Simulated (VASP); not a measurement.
VASP runs on Si (space group Fd-3m) share one base input (PBE GGA, plane waves, VASP's PBE PAW potentials (set 64)) and change the settings named in each case.

KPOINTS:
```
K-points
0
gamma
  9 9 9
0 0 0
```

File POSCAR:
```
Si
1
    0.0000000000     2.7063350000     2.7063350000
    2.7063350000     0.0000000000     2.7063350000
    2.7063350000     2.7063350000     0.0000000000
Si
2
Direct
  0.2500000000   0.2500000000   0.2500000000
  0.0000000000   0.0000000000   0.0000000000
```

**INCAR**
```
! general
SYSTEM  =  Si
PREC    =  Accurate
ENCUT   =  300   ! plane-wave cut-off (eV)
LREAL   =  F   ! projection in real space or not
LASPH   =  T

! electronic loop
EDIFF   =  1E-6   ! SCF stop (eV)
NELM    =  100   ! most electronic steps
ALGO    =  Normal

! smearing
ISMEAR  =  0
SIGMA   =  0.05

! functional
GGA     =  PE

! ions
ISIF    =  2   ! forces and stress, cell fixed

! output
LWAVE   =  F
LCHARG  =  F
```

POTCAR, in this order: Si (PBE.64 set). Program: vasp_std.

```json
[
 {"change": "base run", "E(σ→0) (eV/atom)": "-5.4154"},
 {"change": "EDIFF = 1E-8, LEPSILON = .TRUE., SIGMA = 0.01, KPOINTS 14×14×14 Γ-centred mesh", "E(σ→0) (eV/atom)": "-5.4162"},
 {"change": "EDIFF = 1E-8, LEPSILON = .TRUE., SIGMA = 0.01, KPOINTS 6×6×6 Γ-centred mesh", "E(σ→0) (eV/atom)": "(withheld)"},
 {"change": "EDIFF = 1E-8, LEPSILON = .TRUE., SIGMA = 0.01", "E(σ→0) (eV/atom)": "-5.4154"},
 {"change": "NEDOS = 601, KPOINTS 18×18×18 Γ-centred mesh", "E(σ→0) (eV/atom)": "-5.4162"},
 {"change": "NEDOS = 601", "E(σ→0) (eV/atom)": "-5.4154"},
 {"change": "NEDOS = 601, KPOINTS 14×14×14 Γ-centred mesh", "E(σ→0) (eV/atom)": "-5.4162"}
]
```

### Question
What belongs in the gaps?

### Answer

- EDIFF = 1E-8, LEPSILON = .TRUE., SIGMA = 0.01, KPOINTS 6×6×6 Γ-centred mesh, E(σ→0) (eV/atom): -5.4041

Energies of different potentials or functionals have different zeros.

The structure comes from a computed database's Si entry; how it stands against other phases isn't given here. The cell was not relaxed at this level, its lattice was scaled by up to 2.5 %.
